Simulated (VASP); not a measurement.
HgS (relaxed from the zinc blende structure, space group F-43m) is relaxed at rising pressure, each step from the one before. Symmetry mostly holds the structure type, and other phases were not tried. The mesh follows the cell, and a change of mesh leaves a small step in the series.

Given:

Space group F-43m (No. 216); a = b = c = 5.888 Å, α = β = γ = 90.00°

```
atom  site  symmetry       x       y       z
----  ----  --------  ------  ------  ------
Hg      4a      -43m  0.0000  0.0000  0.0000
S       4d      -43m  0.7500  0.7500  0.7500
```
(The calculation used a cell of 2 atoms; values per cell refer to that cell.)

Level of theory: PBEsol GGA, VASP's PBE PAW potentials (set 64) (plane waves; VASP 6.6.1). Numerical set-up: 500 eV cut-off, 11×11×11 Γ-centred mesh, first-order Methfessel-Paxton smearing of 0.10 eV, potentials Hg S.

Unless said otherwise, spin-orbit coupling is left out, though it shifts the bands of the heavy elements here.

```tsv
P (GPa)	V (Å³/atom)	H − H(0) (eV/atom)	space group	gap on the mesh (eV)	k-mesh
0	25.51	0.000	F-43m	0.00	11×11×11
5	[?]	[?]	F-43m	0.00	11×11×11
10	[?]	[?]	F-43m	0.00	11×11×11
20	20.86	2.843	F-43m	0.00	11×11×11
30	19.64	4.105	F-43m	0.00	12×12×12
45	18.31	5.879	F-43m	0.00	12×12×12
```

### Question
Some entries are withheld; supply them.

### Answer

- 10, V (Å³/atom): 22.58
- 10, H − H(0) (eV/atom): 1.491
- 5, V (Å³/atom): 23.80
- 5, H − H(0) (eV/atom): 0.768

Pressures at which the relaxation failed are left out.

The structure was generated: HgS was put into the zinc blende type (F-43m), which need not be its known phase.
